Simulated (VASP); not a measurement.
# CeSiPt3 with PBE + U: from relaxation to properties, part 3 of 10

Aim: relax CeSiPt3 with PBE + U, compute its properties on that cell and hold them against experiment. The start is a computed cell from the Materials Project.

VASP 6.6.1, plane waves and PAW; the level of theory is named at each step.

Still holding for the runs below: DFT+U on an f shell has many metastable occupations, and no search among them was made.

So far. Step 2 (Magnetic order: ferromagnetic): The moments fall under 0.1 μB, and the mesh shows no gap. Step 3 (Magnetic order: antiferromagnetic, q = (0, 0, 1/2)): The energy lies -0.0 meV an atom from the first pattern, a difference of sampling, since both runs hold the same state. The moments fall under 0.1 μB, and the mesh shows no gap.

### 4. Magnetic order: antiferromagnetic, q = (1/2, 1/2, 1/2)

Level of this step: PBE, DFT+U (Ce f 7 eV), spin-polarised from an antiferromagnetic start; plane waves and PAW (Ce, Si, Pt) (VASP).

Next, a pattern with opposite moments, which needs a doubled cell; q is given in the reciprocal vectors of the primitive cell.

INCAR

```
SYSTEM = CeSiPt3
PREC = Accurate
ENCUT = 400
EDIFF = 1E-06
NELM = 150
ISMEAR = 1
SIGMA = 0.2
LREAL = .FALSE.
ALGO = Normal
GGA = PE
NBANDS = 62
ISPIN = 2
MAGMOM = 1 -1 0 0 0 0 0 0 0 0
LDAU = .TRUE.
LDAUTYPE = 2
LDAUL = 3 -1 -1
LDAUU = 7 0 0
LDAUJ = 0 0 0
LDAUPRINT = 1
LASPH = .TRUE.
LMAXMIX = 6
AMIX = 0.2
BMIX = 1E-04
AMIX_MAG = 0.8
BMIX_MAG = 1E-04
LORBIT = 11
LWAVE = .FALSE.
LCHARG = .FALSE.
KPAR = 8
ISIF = 2
```

POSCAR

```
CeSiPt3
1.0
    8.1536688200      0.0000000000      0.0000000000
    4.0768344100      4.0768344100      0.0000000000
    4.0768344100      0.0000000000      5.4925742800
Ce Si Pt
2 2 6
Direct
    0.6391114500      0.5000000000      0.7217771000
    0.1391114500      0.5000000000      0.7217771000
    0.9945894400      0.0000000000      0.0108211200
    0.4945894400      0.0000000000      0.0108211200
    0.1311227950      0.0000000000      0.2377544100
    0.6311227950      0.0000000000      0.2377544100
    0.6311227950      0.5000000000      0.2377544100
    0.1311227950      0.5000000000      0.2377544100
    0.7038535250      0.0000000000      0.5922929500
    0.2038535250      0.0000000000      0.5922929500
```

KPOINTS

```
Automatic mesh
0
Gamma
6 6 6
0 0 0
```

PAW data sets: Ce, Si and Pt (PBE family, release 64).

Command:

```
mpirun -np 8 vasp_std
```

What it wrote:

```text
[... set-up lines as in an earlier step ...]
 entering main loop
       N       E                     dE             d eps       ncg     rms          rms(c)
DAV:   1     0.826786340992E+03    0.82679E+03   -0.32144E+04  7440   0.136E+03
DAV:   2     0.790624072712E+02   -0.74772E+03   -0.65798E+03  8282   0.343E+02
DAV:   3    -0.618086261419E+02   -0.14087E+03   -0.13131E+03  9146   0.134E+02
DAV:   4    -0.720336206626E+02   -0.10225E+02   -0.98577E+01 12278   0.389E+01
DAV:   5    -0.725714196094E+02   -0.53780E+00   -0.53357E+00 13208   0.870E+00    0.297E+01
DAV:   6    -0.659109812308E+02    0.66604E+01   -0.17125E+01  9688   0.169E+01    0.179E+01
DAV:   7    -0.652234716547E+02    0.68751E+00   -0.12694E+01 12472   0.150E+01    0.127E+01
DAV:   8    -0.646977171993E+02    0.52575E+00   -0.47360E+00 12836   0.124E+01    0.908E+00
DAV:   9    -0.645399123241E+02    0.15780E+00   -0.10953E+00 12074   0.421E+00    0.493E+00
DAV:  10    -0.646086312050E+02   -0.68719E-01   -0.26533E-01 11970   0.169E+00    0.382E+00
DAV:  11    -0.648104831560E+02   -0.20185E+00   -0.10505E+00 12642   0.286E+00    0.795E+00
DAV:  12    -0.645654683901E+02    0.24501E+00   -0.24771E+00 12292   0.296E+00    0.226E+00
DAV:  13    -0.645597086849E+02    0.57597E-02   -0.77990E-02 12106   0.129E+00    0.104E+00
DAV:  14    -0.645758840434E+02   -0.16175E-01   -0.37961E-02 11256   0.554E-01    0.151E+00
DAV:  15    -0.645752753439E+02    0.60870E-03   -0.83538E-03 11764   0.573E-01    0.113E+00
DAV:  16    -0.645706542969E+02    0.46210E-02   -0.27170E-02 12236   0.604E-01    0.581E-01
DAV:  17    -0.645681358267E+02    0.25185E-02   -0.27825E-02 13056   0.472E-01    0.488E-01
DAV:  18    -0.645678244464E+02    0.31138E-03   -0.46463E-03 12218   0.170E-01    0.453E-01
DAV:  19    -0.645675175008E+02    0.30695E-03   -0.86412E-04 12456   0.998E-02    0.391E-01
DAV:  20    -0.645668900655E+02    0.62744E-03   -0.28149E-03 11960   0.244E-01    0.263E-01
DAV:  21    -0.645664506803E+02    0.43939E-03   -0.50242E-04 13440   0.104E-01    0.200E-01
DAV:  22    -0.645659557667E+02    0.49491E-03   -0.11533E-03 12250   0.124E-01    0.106E-01
DAV:  23    -0.645659384884E+02    0.17278E-04   -0.26298E-03 13274   0.108E-01    0.733E-02
DAV:  24    -0.645659097404E+02    0.28748E-04   -0.16994E-04 11572   0.483E-02    0.350E-02
DAV:  25    -0.645659046852E+02    0.50552E-05   -0.31866E-05  8754   0.140E-02    0.217E-02
DAV:  26    -0.645659059026E+02   -0.12174E-05   -0.81156E-05  9548   0.255E-02    0.170E-02
DAV:  27    -0.645659034793E+02    0.24232E-05   -0.10538E-05  9052   0.133E-02    0.749E-03
DAV:  28    -0.645659030920E+02    0.38737E-06   -0.33451E-06  6090   0.587E-03
   1 F= -.64565903E+02 E0= -.64578120E+02  d E =0.366522E-01  mag=    -0.0000
```

It took 3.2 min on 8 MPI ranks of Intel Xeon 6975P-C (Granite Rapids), shared host; peak memory 5 GiB.

OUTCAR, selected parts (step 4):

```text
  LATTYP: Found a body centered tetragonal cell.
 ALAT       =     5.7655145142
 C/A-ratio  =     1.9053197304

The static configuration has the point symmetry C_4v.

 Found     30 irreducible k-points:

   k-points           NKPTS =     30   k-points in BZ     NKDIM =     30   number of bands    NBANDS=     62

   dimension x,y,z NGX =    54 NGY =   40 NGZ =   48
   dimension x,y,z NGXF=   108 NGYF=   80 NGZF=   96

   ENCUT  =  400.0 eV  29.40 Ry    5.42 a.u.  13.30  9.40 11.15*2*pi/ulx,y,z

   NELECT =      92.0000    total number of electrons

atom =   1  type =  1  l = 3

 onsite density matrix

spin component  1

  0.0591  0.0000 -0.0488 -0.0000  0.0000 -0.0000 -0.0000
  0.0000  0.0124 -0.0000 -0.0000 -0.0000  0.0000 -0.0000
 -0.0488 -0.0000  0.0802  0.0000 -0.0000  0.0000  0.0000
 -0.0000 -0.0000  0.0000  0.0123  0.0000  0.0000  0.0000
  0.0000 -0.0000 -0.0000  0.0000  0.0802 -0.0000  0.0488
 -0.0000  0.0000  0.0000  0.0000 -0.0000  0.0169 -0.0000
 -0.0000 -0.0000  0.0000  0.0000  0.0488 -0.0000  0.0591

spin component  2

  0.0591  0.0000 -0.0488 -0.0000  0.0000 -0.0000 -0.0000
  0.0000  0.0124 -0.0000 -0.0000 -0.0000  0.0000 -0.0000
 -0.0488 -0.0000  0.0801  0.0000 -0.0000  0.0000  0.0000
 -0.0000 -0.0000  0.0000  0.0123  0.0000  0.0000  0.0000
  0.0000 -0.0000 -0.0000  0.0000  0.0801 -0.0000  0.0488
 -0.0000  0.0000  0.0000  0.0000 -0.0000  0.0169 -0.0000
 -0.0000 -0.0000  0.0000  0.0000  0.0488 -0.0000  0.0591

 occupancies and eigenvectors

  o =  0.0123  v =  0.0000  0.0000  0.0000  0.0000  0.0000  0.0000  0.0000  0.0000 -0.0000 -0.0000  1.0000  0.0000 -0.0000 -0.0000      0.0000  0.0000  0.0000  0.0000  0.0000  0.0000  0.0000  0.0000  0.0000  0.0000  0.0000  0.0000  0.0000  0.0000
  o =  0.0123  v =  0.0000 -0.0000 -0.0000  1.0000  0.0000 -0.0000 -0.0000  0.0000  0.0000  0.0000  0.0000  0.0000  0.0000  0.0000      0.0000  0.0000  0.0000  0.0000  0.0000  0.0000  0.0000  0.0000  0.0000  0.0000  0.0000  0.0000  0.0000  0.0000
  o =  0.0124  v =  0.0000  0.0000  0.0000  0.0000  0.0000  0.0000  0.0000  0.0000  1.0000  0.0000  0.0000 -0.0000 -0.0000  0.0000      0.0000  0.0000  0.0000  0.0000  0.0000  0.0000  0.0000  0.0000  0.0000  0.0000  0.0000  0.0000  0.0000  0.0000
  o =  0.0124  v =  0.0000 -1.0000 -0.0000 -0.0000  0.0000  0.0000 -0.0000  0.0000  0.0000  0.0000  0.0000  0.0000  0.0000  0.0000      0.0000  0.0000  0.0000  0.0000  0.0000  0.0000  0.0000  0.0000  0.0000  0.0000  0.0000  0.0000  0.0000  0.0000
  o =  0.0169  v =  0.0000  0.0000  0.0000  0.0000  0.0000  0.0000  0.0000  0.0000  0.0000 -0.0000  0.0000 -0.0000  1.0000  0.0000      0.0000  0.0000  0.0000  0.0000  0.0000  0.0000  0.0000  0.0000  0.0000  0.0000  0.0000  0.0000  0.0000  0.0000
  o =  0.0169  v =  0.0000  0.0000 -0.0000  0.0000 -0.0000  1.0000  0.0000  0.0000  0.0000  0.0000  0.0000  0.0000  0.0000  0.0000      0.0000  0.0000  0.0000  0.0000  0.0000  0.0000  0.0000  0.0000  0.0000  0.0000  0.0000  0.0000  0.0000  0.0000
  o =  0.0196  v = -0.7781  0.0000 -0.6281 -0.0000  0.0000 -0.0000 -0.0000  0.0000  0.0000  0.0000  0.0000  0.0000  0.0000  0.0000      0.0000  0.0000  0.0000  0.0000  0.0000  0.0000  0.0000  0.0000  0.0000  0.0000  0.0000  0.0000  0.0000  0.0000
  o =  0.0196  v =  0.0000 -0.0000 -0.0000  0.0000 -0.6281 -0.0000  0.7781  0.0000  0.0000  0.0000  0.0000  0.0000  0.0000  0.0000      0.0000  0.0000  0.0000  0.0000  0.0000  0.0000  0.0000  0.0000  0.0000  0.0000  0.0000  0.0000  0.0000  0.0000
  o =  0.0196  v =  0.0000  0.0000  0.0000  0.0000  0.0000  0.0000  0.0000  0.0000  0.0000  0.0000 -0.0000  0.6281  0.0000 -0.7781      0.0000  0.0000  0.0000  0.0000  0.0000  0.0000  0.0000  0.0000  0.0000  0.0000  0.0000  0.0000  0.0000  0.0000
  o =  0.0196  v =  0.0000  0.0000  0.0000  0.0000  0.0000  0.0000  0.0000 -0.7781  0.0000 -0.6281 -0.0000  0.0000 -0.0000 -0.0000      0.0000  0.0000  0.0000  0.0000  0.0000  0.0000  0.0000  0.0000  0.0000  0.0000  0.0000  0.0000  0.0000  0.0000
  o =  0.1195  v =  0.0000  0.0000  0.0000  0.0000  0.0000  0.0000  0.0000 -0.6281  0.0000  0.7781  0.0000 -0.0000  0.0000  0.0000      0.0000  0.0000  0.0000  0.0000  0.0000  0.0000  0.0000  0.0000  0.0000  0.0000  0.0000  0.0000  0.0000  0.0000
  o =  0.1195  v =  0.0000  0.0000  0.0000  0.0000  0.0000  0.0000  0.0000  0.0000  0.0000 -0.0000 -0.0000  0.7781 -0.0000  0.6281      0.0000  0.0000  0.0000  0.0000  0.0000  0.0000  0.0000  0.0000  0.0000  0.0000  0.0000  0.0000  0.0000  0.0000
  o =  0.1196  v =  0.0000  0.0000 -0.0000  0.0000  0.7781  0.0000  0.6281  0.0000  0.0000  0.0000  0.0000  0.0000  0.0000  0.0000      0.0000  0.0000  0.0000  0.0000  0.0000  0.0000  0.0000  0.0000  0.0000  0.0000  0.0000  0.0000  0.0000  0.0000
  o =  0.1196  v = -0.6281  0.0000  0.7781  0.0000 -0.0000  0.0000  0.0000  0.0000  0.0000  0.0000  0.0000  0.0000  0.0000  0.0000      0.0000  0.0000  0.0000  0.0000  0.0000  0.0000  0.0000  0.0000  0.0000  0.0000  0.0000  0.0000  0.0000  0.0000

atom =   2  type =  1  l = 3

 onsite density matrix

spin component  1

  0.0591  0.0000 -0.0488 -0.0000  0.0000  0.0000 -0.0000
  0.0000  0.0124 -0.0000 -0.0000 -0.0000  0.0000  0.0000
 -0.0488 -0.0000  0.0801  0.0000 -0.0000 -0.0000  0.0000
 -0.0000 -0.0000  0.0000  0.0123  0.0000 -0.0000 -0.0000
  0.0000 -0.0000 -0.0000  0.0000  0.0801  0.0000  0.0488
  0.0000  0.0000 -0.0000 -0.0000  0.0000  0.0169  0.0000
[...]
o =  0.1195  v =  0.0000 -0.0000 -0.0000  0.0000  0.7781  0.0000  0.6281  0.0000  0.0000  0.0000  0.0000  0.0000  0.0000  0.0000      0.0000  0.0000  0.0000  0.0000  0.0000  0.0000  0.0000  0.0000  0.0000  0.0000  0.0000  0.0000  0.0000  0.0000
  o =  0.1195  v = -0.6281  0.0000  0.7781  0.0000 -0.0000 -0.0000  0.0000  0.0000  0.0000  0.0000  0.0000  0.0000  0.0000  0.0000      0.0000  0.0000  0.0000  0.0000  0.0000  0.0000  0.0000  0.0000  0.0000  0.0000  0.0000  0.0000  0.0000  0.0000
  o =  0.1196  v =  0.0000  0.0000  0.0000  0.0000  0.0000  0.0000  0.0000 -0.6281  0.0000  0.7781  0.0000 -0.0000 -0.0000  0.0000      0.0000  0.0000  0.0000  0.0000  0.0000  0.0000  0.0000  0.0000  0.0000  0.0000  0.0000  0.0000  0.0000  0.0000
  o =  0.1196  v =  0.0000  0.0000  0.0000  0.0000  0.0000  0.0000  0.0000  0.0000  0.0000 -0.0000 -0.0000  0.7781 -0.0000  0.6281      0.0000  0.0000  0.0000  0.0000  0.0000  0.0000  0.0000  0.0000  0.0000  0.0000  0.0000  0.0000  0.0000  0.0000

 E-fermi :   9.9389

 spin component 1
 k-point     1 :       0.0000    0.0000    0.0000
  band No.  band energies     occupation
    ...
     43       9.3368      1.00009
     44       9.3368      1.00009
     45       9.5362      1.00765
     46       9.8772      0.74762
     47       9.8772      0.74762
     48       9.9891      0.29486
     49      10.3091     -0.01255
     50      10.3091     -0.01255
     51      10.3269     -0.00966
     52      10.3269     -0.00966
    ...

 k-point     2 :       0.1667    0.0000   -0.0000
  band No.  band energies     occupation
    ...
     43       8.8724      1.00000
     44       8.9123      1.00000
     45       9.6427      1.02850
     46       9.6603      1.03202
     47       9.7563      1.01357
     48      10.1415     -0.02645
     49      10.3002     -0.01418
     50      10.3188     -0.01091
     51      10.3413     -0.00768
     52      10.3469     -0.00701
    ...

 k-point     3 :       0.3333    0.0000   -0.0000
  band No.  band energies     occupation
    ...
     41       7.9951      1.00000
     42       8.2174      1.00000
     43       8.4000      1.00000
     44       8.6418      1.00000
     45       9.7328      1.02800
     46       9.9407      0.49212
     47      10.0542      0.09083
     48      10.2272     -0.03017
     49      10.3708     -0.00462
     50      10.4000     -0.00264
    ...

 k-point     4 :       0.5000    0.0000   -0.0000
  band No.  band energies     occupation
    ...
     40       7.6251      1.00000
     41       8.0498      1.00000
     42       8.0498      1.00000
     43       8.3834      1.00000
     44       8.3834      1.00000
     45      10.0278      0.16194
     46      10.0279      0.16145
     47      10.1949     -0.03502
     48      10.1950     -0.03501
     49      10.4431     -0.00105
    ...

  Total        0.6074513      0.6074513      2.6394083      0.0000000     -0.0000000     -0.0000000
  in kB        5.3305252      5.3305252     23.1614143      0.0000000     -0.0000000     -0.0000000
  external PRESSURE =      11.2741549 kB  Pullay stress =       0.0000000 kB

  energy-cutoff  :      400.00
  volume of cell :      182.58
      direct lattice vectors                 reciprocal lattice vectors
     8.153668820  0.000000000  0.000000000     0.122644177 -0.122644177 -0.091031996
     4.076834410  4.076834410  0.000000000     0.000000000  0.245288354  0.000000000
     4.076834410  0.000000000  5.492574280     0.000000000  0.000000000  0.182063992

 POSITION                                       TOTAL-FORCE (eV/Angst)
 -----------------------------------------------------------------------------------
     10.19209      2.03842      3.96441         0.000000     -0.000000      0.206273
      6.11525      2.03842      3.96441         0.000000      0.000000      0.206273
      8.15367      0.00000      0.05944        -0.000000      0.000000     -0.288710
      4.07683      0.00000      0.05944        -0.000000      0.000000     -0.288710
      2.03842      0.00000      1.30588        -0.000000      0.000000      0.156945
      6.11525      0.00000      1.30588        -0.000000      0.000000      0.156945
      8.15367      2.03842      1.30588        -0.000000     -0.000000      0.156945
      4.07683      2.03842      1.30588        -0.000000     -0.000000      0.156945
      8.15367      0.00000      3.25321        -0.000000     -0.000000     -0.231454
      4.07683      0.00000      3.25321        -0.000000      0.000000     -0.231454
 -----------------------------------------------------------------------------------
    total drift:                               -0.000020     -0.000008      0.000324

  FREE ENERGIE OF THE ION-ELECTRON SYSTEM (eV)
  ---------------------------------------------------
  free  energy   TOTEN  =       -64.5659030920 eV

  energy  without entropy=      -64.6025552578  energy(sigma->0) =      -64.57812048

 total charge
# of ion       s       p       d       f       tot
--------------------------------------------------
    1        2.007   5.741   0.987   0.637   9.372
    2        2.007   5.741   0.987   0.637   9.372
    3        0.740   0.904   0.000   0.000   1.643
    4        0.740   0.904   0.000   0.000   1.643
    5        0.685   0.618   8.078   0.000   9.382
    6        0.685   0.618   8.078   0.000   9.382
    7        0.685   0.618   8.078   0.000   9.382
    8        0.685   0.618   8.078   0.000   9.382
    9        0.807   0.602   8.123   0.000   9.533
   10        0.807   0.602   8.123   0.000   9.533
--------------------------------------------------
tot          9.850  16.967  50.534   1.273  78.623

 magnetization (x)
# of ion       s       p       d       f       tot
--------------------------------------------------
    1        0.000   0.000   0.000   0.000   0.000
    2       -0.000  -0.000  -0.000  -0.000  -0.000
    3        0.000   0.000   0.000   0.000   0.000
    4        0.000   0.000   0.000   0.000   0.000
    5        0.000   0.000   0.000   0.000   0.000
    6        0.000   0.000   0.000   0.000   0.000
    7        0.000   0.000   0.000   0.000   0.000
    8        0.000   0.000   0.000   0.000   0.000
    9        0.000   0.000   0.000   0.000   0.000
   10        0.000   0.000   0.000   0.000   0.000
--------------------------------------------------
tot          0.000   0.000   0.000   0.000   0.000

[... 1 part as in an earlier step ...]

[... 6 further parts left out ...]
```

This step gave:

```yaml
scf_cycles: 28
irreducible_k_points: 30
free_energy_toten: -64.5659 eV
energy_at_zero_smearing: -64.5781 eV
fermi_energy: 9.939 eV
pressure: 1.127 GPa
```

Force by atom:

```tsv
atom	x (eV/Å)	y (eV/Å)	z (eV/Å)	size
Ce1	0.000	0.000	0.206	0.206
Ce2	0.000	0.000	0.206	0.206
Si3	0.000	0.000	-0.289	0.289
Si4	0.000	0.000	-0.289	0.289
Pt5	0.000	0.000	0.157	0.157
Pt6	0.000	0.000	0.157	0.157
Pt7	0.000	0.000	0.157	0.157
Pt8	0.000	0.000	0.157	0.157
Pt9	0.000	0.000	-0.231	0.231
Pt10	0.000	0.000	-0.231	0.231
```

The energy lies +0.2 meV an atom from the first pattern, a difference of sampling, since both runs hold the same state. The moments fall under 0.1 μB, and the mesh shows no gap.

(Continued in part 4 of 10.)

[Lines on the potential files, build, host, timing and source positions are cut from VASP's logs without a mark.]

[Logs are printed without paths, hosts, clocks, repeated set-up lines and the standing remarks that a program may print on its own settings, such as how far it seeks lower states.]

[Hosts, paths, dates, database ids (printed as entryN), source tags and the programs' standing remarks are cut or masked in the printed files.]

[A measured line is paired with the nearest computed mode of its activity, which favours agreement.]

[In band tables of VASP the shares of atoms and orbitals are scaled to a sum of 1 inside the atoms' spheres.]
